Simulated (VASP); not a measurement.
VASP ran on this input.

POSCAR:
```
EuGe2
1
    0.0000000000     3.6453330000     3.6453330000
    3.6453330000     0.0000000000     3.6453330000
    3.6453330000     3.6453330000     0.0000000000
Eu Ge
1 2
Direct
  0.0000000000   0.0000000000   0.0000000000
  0.2500000000   0.2500000000   0.2500000000
  0.7500000000   0.7500000000   0.7500000000
```

### KPOINTS
```
Automatic mesh
0
Gamma
6 6 6
0 0 0
```

**INCAR**
```
SYSTEM = EuGe2
PREC = Accurate
ENCUT = 180
EDIFF = 1E-6
NELM = 100
ALGO = Normal
LREAL = .FALSE.
LASPH = .TRUE.
ISMEAR = 1
SIGMA = 0.1
GGA = PE
LMAXMIX = 6
LWAVE = .FALSE.
LCHARG = .FALSE.
ISIF = 3
IBRION = 2
NSW = 40
EDIFFG = -0.01
```

POTCAR, in this order: Eu_2 Ge_d (PBE.64 set). Program: vasp_std.

The resulting files:

standard output:
```
 POSCAR found type information on POSCAR EuGe
 POSCAR found :  2 types and       3 ions
 Reading from existing POTCAR
 Reading from existing POTCAR
 LDA part: xc-table for (Slater+PW92), standard interpolation
 POSCAR, INCAR and KPOINTS ok, starting setup
 WAVECAR not read
 entering main loop
       N       E                     dE             d eps       ncg     rms          rms(c)
DAV:   1     0.161303767027E+03    0.16130E+03   -0.12132E+04   832   0.106E+03
DAV:   2     0.838631762477E+01   -0.15292E+03   -0.15055E+03  1078   0.333E+02
DAV:   3    -0.874220630253E+00   -0.92605E+01   -0.91632E+01   922   0.702E+01
DAV:   4    -0.113523225098E+01   -0.26101E+00   -0.26094E+00   832   0.120E+01
DAV:   5    -0.114702181934E+01   -0.11790E-01   -0.11789E-01  1044   0.280E+00    0.126E+01
DAV:   6    -0.163034630734E+00    0.98399E+00   -0.22290E+00   836   0.139E+01    0.687E+00
DAV:   7    -0.742776285852E-01    0.88757E-01   -0.86137E-01   900   0.876E+00    0.128E+00
DAV:   8    -0.680555765339E-01    0.62221E-02   -0.76240E-02   846   0.207E+00    0.115E-01
DAV:   9    -0.685177163423E-01   -0.46214E-03   -0.22876E-03   944   0.375E-01    0.560E-02
DAV:  10    -0.686900667051E-01   -0.17235E-03   -0.72058E-04   912   0.171E-01    0.629E-02
DAV:  11    -0.686823187889E-01    0.77479E-05   -0.77284E-05   804   0.787E-02    0.158E-02
DAV:  12    -0.686911419170E-01   -0.88231E-05   -0.32759E-05   802   0.297E-02    0.134E-02
DAV:  13    -0.686904774393E-01    0.66448E-06   -0.15765E-06   552   0.129E-02
   1 F= -.68690477E-01 E0= -.69642908E-01  d E =-.686905E-01
 curvature:   0.00 expect dE= 0.000E+00 dE for cont linesearch  0.000E+00
 trial: gam= 0.00000 g(F)=  0.637E-47 g(S)=  0.440E+03 ort = 0.000E+00 (trialstep = 0.100E+01)
 search vector abs. value=  0.440E+03
 bond charge predicted

 -----------------------------------------------------------------------------
|                                                                             |
|     EEEEEEE  RRRRRR   RRRRRR   OOOOOOO  RRRRRR      ###     ###     ###     |
|     E        R     R  R     R  O     O  R     R     ###     ###     ###     |
|     E        R     R  R     R  O     O  R     R     ###     ###     ###     |
|     EEEEE    RRRRRR   RRRRRR   O     O  RRRRRR       #       #       #      |
|     E        R   R    R   R    O     O  R   R                               |
|     E        R    R   R    R   O     O  R    R      ###     ###     ###     |
|     EEEEEEE  R     R  R     R  OOOOOOO  R     R     ###     ###     ###     |
|                                                                             |
|     Orbital orthonormalization failed in the inversion of matrix            |
|     LAPACK: Routine ZPOTRF failed! kpoint: 1 spin: 1                        |
|                                                                             |
|     Possible solutions for this issue are:                                  |
|     - Please check whether the atoms are too close to each other.           |
|     - Decreasing POTIM might help during relaxations or MDs.                |
|     - Deleting CHGCAR or WAVECAR if incompatible with the structure.        |
|     - Try calculating without symmetrizing (ISYM = 0 or ISYM = -1).         |
|                                                                             |
|       ---->  I REFUSE TO CONTINUE WITH THIS SICK JOB ... BYE!!! <----       |
|                                                                             |
 -----------------------------------------------------------------------------
```

### Question
Read input and log: which fault does this run have?
A) a metal was run with a tiny SIGMA on a coarse mesh
B) ENCUT is too low for a cell relaxation, so Pulay stress biases the volume
C) Methfessel-Paxton smearing was used on a material with a gap
D) molecular dynamics (IBRION = 0) was asked for without POTIM

### Answer
B, ENCUT is too low for a cell relaxation, so Pulay stress biases the volume. VASP stops with an error: Orbital orthonormalization failed in the inversion of matrix LAPACK: Routine ZPOTRF failed! kpoint: 1 spin: 1 Possible solutions for this issue are: - Please check whether the atoms are too close to each other. - Decreasing POTIM might help during relaxations or MDs. - Deleting CHGCAR or WAVECAR if incompatible with the structure. - Try calculating without symmetrizing (ISYM = 0 or ISYM = -1). ----> I REFUSE TO CONTINUE WITH THIS SICK JOB ... BYE!!! <----

To mend it, set ENCUT = 400.

The mended run (PBE GGA, plane waves, VASP's PBE PAW potentials (set 64)) converges, and its OSZICAR ends with
```
   4 F= -.11102070E+02 E0= -.11101967E+02  d E =-.366941E+00
```

The structure was generated: EuGe2 was put into the fluorite type (Fm-3m), which need not be its known phase. The failed run stopped before the cell was relaxed; the mended run relaxed it at this level, with the plane-wave set of the starting cell. The 4f electrons are frozen in the core of the lanthanide potential, so 4f levels, which can set the real gap, and their magnetism are missing.
